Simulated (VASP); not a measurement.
Here is the system:

```
TiS2
1.0
    1.71299    -2.96699     0.00000
    1.71299     2.96699     0.00000
    0.00000     0.00000     5.82613
Ti S
1 2
Direct
  0.00000   0.00000   0.00000
  0.33333   0.66667   0.23957
  0.66667   0.33333   0.76043
```

These are SCAN meta-GGA, VASP's PBE PAW potentials (set 64) (plane waves; VASP) values and carry that method's errors. Run with 520 eV cut-off, 8×8×5 Γ-centred mesh, tetrahedra with Blöchl corrections, potentials Ti_sv S.

The cores are frozen, which limits the accuracy of field gradients.

### Question
Give the principal components of the electric field gradient (V/Å²) and the asymmetry η at each nucleus.

### Answer

```tsv
atom	Vxx	Vyy	Vzz	η
Ti1	7.5	7.5	-14.9	0.00
S2	6.3	6.3	-12.6	0.00
S3	6.3	6.3	-12.6	0.00
```

The compound is TiS2 in the 1T layered structure. It was relaxed first.
